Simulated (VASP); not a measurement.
## Cu5C2: relaxation of the atoms with PBE+D3(BJ)

The system is Cu5C2, a slab with vacuum.

```
Cu C
1.0
     2.46000    0.00000    0.00000
     1.23000    2.13042    0.00000
     0.00000    0.00000   30.00000
Cu C
5 2
Cartesian
  2.4600 1.4203 4.0000
  1.2300 0.7101 6.0871
  0.0000 0.0000 8.1742
  2.4600 1.4203 10.2614
  1.2300 0.7101 12.3485
  1.2300 0.7101 15.5485
  0.0000 0.0000 15.5485
```

* Program: VASP 6.6.1
* Task: relaxation of the atoms
* Functional: PBE
* Dispersion: D3(BJ)
* Potentials or basis: VASP PAW PBE potentials, release 64 (Cu, C)
* Cutoff: 450 eV
* k mesh: 14 × 14 × 1
* Occupations: gaussian, width 0.1 eV
* Spin: no spin polarisation
* Further INCAR settings: ALGO = Normal; EDIFF = 1e-06; IBRION = 2; EDIFFG = -0.01; NSW = 40

| Property | Result |
| --- | --- |
| Energy gained by relaxing | 0.3 meV/atom |
| Ionic steps | 26 |
| Largest force after relaxing | 0.009 eV/Å |
| Band gap on the k mesh | none (metal or under the smearing width) |
| Dispersion energy per atom | -0.409 eV |

Forces on the atoms (eV/Å):
```
Cu   0.000  0.000 -0.008
Cu   0.000  0.000  0.003
Cu   0.000  0.000  0.008
Cu   0.000  0.000 -0.007
Cu   0.000  0.000  0.001
C    0.000  0.000  0.009
C    0.000  0.000 -0.006
```

Step by step:
| step | energy change (eV) | largest force (eV/Å) | pressure (GPa) |
| --- | --- | --- | --- |
| 1 | 0.0000 | 0.1038 | 1.75 |
| 2 | -0.0009 | 0.0617 | 1.72 |
| 3 | -0.0011 | 0.0316 | 1.68 |
| 4 | -0.0011 | 0.0320 | 1.69 |
| 5 | -0.0012 | 0.0248 | 1.67 |
| 6 | -0.0012 | 0.0353 | 1.64 |
| 7 | -0.0013 | 0.0270 | 1.64 |
| 8 | -0.0015 | 0.0202 | 1.59 |
| 9 | -0.0015 | 0.0260 | 1.59 |
| 10 | -0.0015 | 0.0135 | 1.58 |
| 11 | -0.0016 | 0.0206 | 1.57 |
| 12 | -0.0016 | 0.0195 | 1.55 |
| 13 | -0.0016 | 0.0212 | 1.54 |
| 14 | -0.0016 | 0.0137 | 1.53 |
| 15 | -0.0016 | 0.0152 | 1.51 |
| 16 | -0.0017 | 0.0110 | 1.52 |
| 17 | -0.0018 | 0.0120 | 1.50 |
| 18 | -0.0018 | 0.0380 | 1.51 |
| 19 | -0.0018 | 0.0278 | 1.51 |
| 20 | -0.0018 | 0.0336 | 1.51 |
| 21 | -0.0018 | 0.0299 | 1.52 |
| 22 | -0.0018 | 0.0285 | 1.54 |
| 23 | -0.0019 | 0.0244 | 1.51 |
| 24 | -0.0019 | 0.0160 | 1.49 |
| 25 | -0.0019 | 0.0149 | 1.46 |
| 26 | -0.0019 | 0.0092 | 1.48 |

Final structure:
```
CELL_PARAMETERS angstrom
2.46000 0.00000 0.00000
1.23000 2.13042 0.00000
0.00000 0.00000 30.00000
ATOMIC_POSITIONS crystal
Cu 0.66667 0.66667 0.13211
Cu 0.33333 0.33333 0.20239
Cu 0.00000 0.00000 0.27203
Cu 0.66667 0.66667 0.34167
Cu 0.33333 0.33333 0.41172
C 0.33333 0.33333 0.51949
C 0.00000 0.00000 0.51954
```

Levels at points of the mesh, in eV from the Fermi level:
```csv
k point,band 29,band 30,band 31,band 32,band 33,band 34,band 35,band 36
"(0.00, 0.00, 0.00)",-1.96,-1.73,-1.73,-1.66,-1.66,-1.14,-0.55,3.58
"(0.50, 0.00, 0.00)",-1.28,-0.40,0.54,1.13,1.39,1.62,1.79,4.71
```

It took 40 min on 1 thread of Intel(R) Xeon(R) Platinum 8259CL CPU @ 2.50GHz (Skylake/Cascade Lake) (shared host), peak memory 0.32 GiB.

Caveat: the cutoff is under 1.25 times the usual one of these potentials, so pressure, stress and relaxed cells hold a basis-set (Pulay) error.
